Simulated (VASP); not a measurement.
Method: PBE GGA, VASP's PBE PAW potentials (set 64) (plane waves; VASP).

VASP input:

File POSCAR:
```
Li2S
1.0
  0.0000000000   2.8600000000   2.8600000000
  2.8600000000   0.0000000000   2.8600000000
  2.8600000000   2.8600000000   0.0000000000
Li S
2 1
Direct
  0.2500000000   0.2500000000   0.2500000000
  0.7500000000   0.7500000000   0.7500000000
  0.0000000000   0.0000000000   0.0000000000
```

**KPOINTS**
```
Automatic mesh
0
Monkhorst-Pack
8 8 8
0 0 0
```

INCAR:
```
SYSTEM = Li2S
PREC = Accurate
ENCUT = 520
EDIFF = 1E-6
NELM = 100
ALGO = Normal
LREAL = .FALSE.
LASPH = .TRUE.
ISMEAR = 0
SIGMA = 0.05
GGA = PE
LWAVE = .FALSE.
LCHARG = .FALSE.
ISIF = 2
```

POTCAR, in this order: Li_sv S (PBE.64 set). Program: vasp_std.

What VASP printed:

OSZICAR:
```
       N       E                     dE             d eps       ncg     rms          rms(c)
DAV:   1     0.387646796823E+02    0.38765E+02   -0.56764E+03  1200   0.117E+03
DAV:   2    -0.656263721023E+01   -0.45327E+02   -0.43047E+02  1538   0.193E+02
DAV:   3    -0.119878938479E+02   -0.54253E+01   -0.54087E+01  2052   0.565E+01
DAV:   4    -0.122951258598E+02   -0.30723E+00   -0.30698E+00  1872   0.135E+01
DAV:   5    -0.123008700481E+02   -0.57442E-02   -0.57432E-02  1836   0.186E+00    0.384E+00
DAV:   6    -0.119988857696E+02    0.30198E+00   -0.67893E-01  1282   0.373E+00    0.293E+00
DAV:   7    -0.119846519105E+02    0.14234E-01   -0.19495E-01  1710   0.220E+00    0.177E+00
DAV:   8    -0.119958981824E+02   -0.11246E-01   -0.34225E-02  1520   0.129E+00    0.565E-01
DAV:   9    -0.119951507514E+02    0.74743E-03   -0.25325E-03  1628   0.293E-01    0.219E-01
DAV:  10    -0.119957913419E+02   -0.64059E-03   -0.14959E-03  1332   0.240E-01    0.125E-01
DAV:  11    -0.119957806940E+02    0.10648E-04   -0.77085E-05  1780   0.667E-02    0.334E-02
DAV:  12    -0.119957857352E+02   -0.50412E-05   -0.10984E-05  1348   0.243E-02    0.402E-03
DAV:  13    -0.119957854637E+02    0.27150E-06   -0.14991E-06  1600   0.890E-03
   1 F= -.11995785E+02 E0= -.11995785E+02  d E =-.229971E-14
```

### OUTCAR
```
------------------------ aborting loop because EDIFF is reached ----------------------------------------
  FORCE on cell =-STRESS in cart. coord.  units (eV):
  Direction    XX          YY          ZZ          XY          YZ          ZX
  --------------------------------------------------------------------------------------
  Total       -0.1125028     -0.1125028     -0.1125028     -0.0000000      0.0000000      0.0000000
  in kB       -3.8525284     -3.8525284     -3.8525284     -0.0000000      0.0000000      0.0000000
  external PRESSURE =      -3.8525284 kB  Pullay stress =       0.0000000 kB
  volume of cell :       46.79
      direct lattice vectors                 reciprocal lattice vectors
     0.000000000  2.860000000  2.860000000    -0.174825175  0.174825175  0.174825175
     2.860000000  0.000000000  2.860000000     0.174825175 -0.174825175  0.174825175
     2.860000000  2.860000000  0.000000000     0.174825175  0.174825175 -0.174825175
 POSITION                                       TOTAL-FORCE (eV/Angst)
 -----------------------------------------------------------------------------------
      1.43000      1.43000      1.43000        -0.000000     -0.000000     -0.000000
      4.29000      4.29000      4.29000         0.000000      0.000000      0.000000
      0.00000      0.00000      0.00000        -0.000000     -0.000000     -0.000000
 -----------------------------------------------------------------------------------
    total drift:                                0.000000     -0.000000      0.000000
  FREE ENERGIE OF THE ION-ELECTRON SYSTEM (eV)
  ---------------------------------------------------
  free  energy   TOTEN  =       -11.9957854637 eV

  energy  without entropy=      -11.9957854637  energy(sigma->0) =      -11.99578546
```
(Selected blocks of OUTCAR.)

The compound is Li2S in the antifluorite structure. The cell was not relaxed at this level. The run is one of a series of settings (KPOINTS 8×8×8 Monkhorst-Pack mesh against the base run), some of them coarse on purpose.
